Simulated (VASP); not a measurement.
Calculation: PBE GGA with D3 dispersion (Becke-Johnson damping), VASP's PBE PAW potentials (set 64) (plane waves; VASP).

VASP input:

INCAR:
```
SYSTEM=HfS2
PREC=Accurate; ENCUT=520; LREAL=.False.
LASPH=.True.
EDIFF=1E-7; NELM=100; ALGO=Normal
LMAXMIX=6
ISMEAR=-5
GGA=PE; IVDW=12
ISIF=2
LWAVE=.False.; LCHARG=.True.; LORBIT=11
NEDOS=601
LEFG=.True.
```

File KPOINTS:
```
Regular mesh
0
Gamma
 8 8 5
0 0 0
```

POSCAR:
```
HfS2
1
    1.8011602880    -3.1197009204    -0.0000000000
    1.8011602880     3.1197009204    -0.0000000000
   -0.0000000000     0.0000000000     5.7629742990
Hf S
1 2
Direct
  1.0000000000   0.0000000000   0.0000000000
  0.3333330000   0.6666670000   0.2519610762
  0.6666670000   0.3333330000   0.7480389238
```

POTCAR, in this order: Hf_pv S (PBE.64 set). Program: vasp_std.

What VASP printed:

**OSZICAR**
```
       N       E                     dE             d eps       ncg     rms          rms(c)
DAV:   1     0.950235012172E+02    0.95024E+02   -0.11225E+04  1200   0.131E+03
DAV:   2    -0.190851447531E+02   -0.11411E+03   -0.11260E+03  1529   0.260E+02
DAV:   3    -0.245580745867E+02   -0.54729E+01   -0.54624E+01  1662   0.516E+01
DAV:   4    -0.246190127909E+02   -0.60938E-01   -0.60924E-01  1585   0.648E+00
DAV:   5    -0.246203698301E+02   -0.13570E-02   -0.13568E-02  1712   0.871E-01    0.505E+01
DAV:   6    -0.229622425155E+02    0.16581E+01   -0.55909E+00  1424   0.119E+01    0.377E+01
DAV:   7    -0.229148043555E+02    0.47438E-01   -0.16988E+00  1662   0.827E+00    0.347E+00
DAV:   8    -0.228638429659E+02    0.50961E-01   -0.24222E-01  1487   0.321E+00    0.179E+00
DAV:   9    -0.228603349616E+02    0.35080E-02   -0.31756E-02  1655   0.113E+00    0.760E-01
DAV:  10    -0.228604144423E+02   -0.79481E-04   -0.28297E-03  1606   0.323E-01    0.311E-01
DAV:  11    -0.228605154475E+02   -0.10101E-03   -0.57360E-04  1631   0.150E-01    0.409E-01
DAV:  12    -0.228604663339E+02    0.49114E-04   -0.19064E-04  1522   0.772E-02    0.667E-02
DAV:  13    -0.228604677365E+02   -0.14026E-05   -0.89507E-06  1688   0.226E-02    0.773E-03
DAV:  14    -0.228604679134E+02   -0.17693E-06   -0.96579E-07  1691   0.643E-03    0.310E-03
DAV:  15    -0.228604679374E+02   -0.24012E-07   -0.82274E-08  1195   0.211E-03
   1 F= -.23885855E+02 E0= -.23885855E+02  d E =0.000000E+00
```

OUTCAR:
```
------------------------ aborting loop because EDIFF is reached ----------------------------------------
 Edisp (eV)   -1.02539
  FORCE on cell =-STRESS in cart. coord.  units (eV):
  Direction    XX          YY          ZZ          XY          YZ          ZX
  --------------------------------------------------------------------------------------
  Total      -0.05401    -0.05401    -0.00869     0.00000    -0.00000     0.00000
  in kB      -1.33622    -1.33622    -0.21496     0.00000    -0.00000     0.00000
  external pressure =       -0.96 kB  Pullay stress =        0.00 kB
  volume of cell :       64.77
      direct lattice vectors                 reciprocal lattice vectors
     1.801160288 -3.119700920  0.000000000     0.277598836 -0.160271774  0.000000000
     1.801160288  3.119700920  0.000000000     0.277598836  0.160271774  0.000000000
     0.000000000  0.000000000  5.762974299     0.000000000  0.000000000  0.173521510
  FREE ENERGIE OF THE ION-ELECTRON SYSTEM (eV)
  ---------------------------------------------------
  free  energy   TOTEN  =       -23.8858548786 eV

  energy  without entropy=      -23.8858548786  energy(sigma->0) =      -23.88585488

 total charge

# of ion       s       p       d       tot
------------------------------------------
    1        0.312   6.537   1.454   8.304
    2        1.343   2.432   0.000   3.775
    3        1.343   2.432   0.000   3.775
--------------------------------------------------
tot          2.998  11.401   1.454  15.854

 Electric field gradients after diagonalization (V/A^2)
 (convention: |V_zz| > |V_xx| > |V_yy|)
----------------------------------------------------------------------
 ion       V_xx      V_yy      V_zz     asymmetry (V_yy - V_xx)/ V_zz
----------------------------------------------------------------------
   1      14.973    14.968   -29.941       0.000
   2       0.509     0.508    -1.017       0.001
   3       0.509     0.508    -1.017       0.001
```
(Selected blocks of OUTCAR.)

OUTCAR:
```
 val. band max:        3.7349822356   @ k =   0.0000   0.0000   0.0000

 cond. band min:       4.6428315847   @ k =   0.5000   0.0000   0.4000


 Fermi energy:         3.7616491467

 k-point     1 :       0.0000    0.0000    0.0000
  band No.  band energies     occupation
      1     -27.0973      2.00000
      2     -26.9792      2.00000
      3     -26.9792      2.00000
      4      -9.5946      2.00000
      5      -7.7744      2.00000
      6      -1.3319      2.00000
      7       0.8462      2.00000
      8       0.8462      2.00000
      9       3.5652      2.00000
     10       3.5652      2.00000
     11       3.7350      2.00000
     12       5.6141      0.00000
     13       5.6141      0.00000
     14       6.1724      0.00000
     15       8.9547      0.00000

 k-point     2 :       0.1250    0.0000    0.0000
  band No.  band energies     occupation
      1     -27.0913      2.00000
      2     -27.0104      2.00000
      3     -26.9862      2.00000
      4      -9.4098      2.00000
      5      -7.8060      2.00000
      6      -1.0990      2.00000
      7       0.6516      2.00000
      8       0.9394      2.00000
      9       2.5046      2.00000
     10       3.1493      2.00000
     11       3.6779      2.00000
     12       5.5745      0.00000
     13       6.1051      0.00000
     14       6.4537      0.00000
     15       8.6260      0.00000

 k-point     3 :       0.2500    0.0000    0.0000
  band No.  band energies     occupation
      1     -27.0860      2.00000
      2     -27.0753      2.00000
      3     -27.0030      2.00000
      4      -8.9291      2.00000
      5      -7.8789      2.00000
      6      -0.5110      2.00000
      7       0.3730      2.00000
      8       0.8960      2.00000
      9       1.1188      2.00000
     10       2.5703      2.00000
     11       3.1050      2.00000
     12       5.1971      0.00000
     13       6.8440      0.00000
     14       7.0649      0.00000
     15       9.2130      0.00000
...
```

Unless said otherwise, spin-orbit coupling is left out, though it shifts the bands of the heavy elements here.

The compound is HfS2 in the 1T layered structure. It was relaxed first.
